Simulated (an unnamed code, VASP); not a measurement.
**One calculation of Al3InSb4, two programs**

```
Al In Sb
1.0
     4.47206    0.00000    0.00000
     0.00000    8.94066    0.00000
     0.00000    0.00000    6.31724
Al In Sb
3 1 4
Cartesian
  0.0000 0.0000 6.3144
  2.2360 2.1755 3.1584
  2.2360 6.7652 3.1584
  0.0000 4.4703 6.3170
  2.2360 0.0000 1.5354
  0.0000 2.1348 4.6823
  2.2360 4.4703 1.7381
  0.0000 6.8059 4.6823
```

Alike in both runs: functional PBE; k mesh 6 × 4 × 6; occupations gaussian, width 0.02 eV; no spin polarisation.

The unnamed code relaxed the structure, and its values are those at the end. VASP's run is a single point on that final structure, the one shown.

```csv
,VASP,unnamed code
version,VASP 6.6.1,unnamed code
potentials or method,"VASP PAW PBE potentials, release 64 (Al, In_d, Sb)","scalar-relativistic, plane waves, PAW"
plane-wave cutoff (eV),520,420
valence electrons in the cell,42,82
```

The unnamed code gave:

| Property | Result |
| --- | --- |
| gap on the k mesh at the Fermi level (eV) | 0.73 |
| least direct gap on the mesh (eV) | 0.73 |
| pressure (GPa) | 0.0 |
| rms of the force components (eV/Å) | 0.001 |

Q: What did VASP give for the same quantities?

A: gap on the k mesh at the Fermi level (eV): 0.74; least direct gap on the mesh (eV): 0.74; pressure (GPa): 0.1; rms of the force components (eV/Å): 0.005.

The two sets of potentials don't hold the same shells in valence.

Caveats: spin-orbit coupling is left out, which moves the levels of the heavy elements. A k mesh can miss the band edges. PBE gaps usually lie below the measured ones, often by a third to a half.

Time and hardware:

|  | unnamed code | VASP |
| --- | --- | --- |
| wall time | 257 s | not given |
| run on | 1 thread | 1 core |
| processor | Arm Neoverse V2 | Intel Xeon Platinum 8488C (Sapphire Rapids) |
| launch command | `dft run input.yaml --threads 1 --pin off --max-ram 2560MiB --backend cpu --events-out ev --progress --plain --runs-dir out` | `mpirun -np 1 vasp_std > vasp.out` |

Each run was timed once on a host shared with other jobs, which can slow it. The unnamed code's time covers its whole relaxation, of 5 steps. The unnamed code was a development build. These times show the scale of the cost.
